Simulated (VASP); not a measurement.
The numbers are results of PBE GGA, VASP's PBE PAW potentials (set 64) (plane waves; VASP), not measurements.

Input for VASP

**INCAR**
```
ALGO=Normal
EDIFF=1E-6
ENCUT=400
GGA=PE
ISIF=2
ISMEAR=0
LASPH=T
LCHARG=F
LMAXMIX=6
LREAL=F
LWAVE=F
NELM=100
PREC=Accurate
SIGMA=0.05
SYSTEM=PtS2
```

### KPOINTS
```
Automatic mesh
0
gamma
7 7 4
```

### POSCAR
```
PtS2
1
    1.7531920000    -3.0933310000     0.0000000000
    1.7531920000     3.0933310000     0.0000000000
    0.0000000000     0.0000000000     5.0249290000
Pt S
1 2
Direct
  0.0000000000   0.0000000000   0.0000000000
  0.3333330000   0.6666670000   0.2300000000
  0.6895910000   0.3562570000   0.7700000000
```

POTCAR, in this order: Pt S (PBE.64 set). Program: vasp_std.

Question: What will the output report for the number of irreducible k-points (NKPTS), number of bands (NBANDS), largest plane-wave count, number of space-group operations, FFT grid (NGX, NGY, NGZ)?

Answer: 
```
Property                                      Result
--------------------------------------  ------------
number of irreducible k-points (NKPTS)            99
number of bands (NBANDS)                          15
largest plane-wave count                        1004
number of space-group operations                   1
FFT grid (NGX, NGY, NGZ)                24 × 24 × 36
```

The compound is PtS2 in the 1T layered structure. The cell was not relaxed at this level, atoms are displaced from their ideal sites.
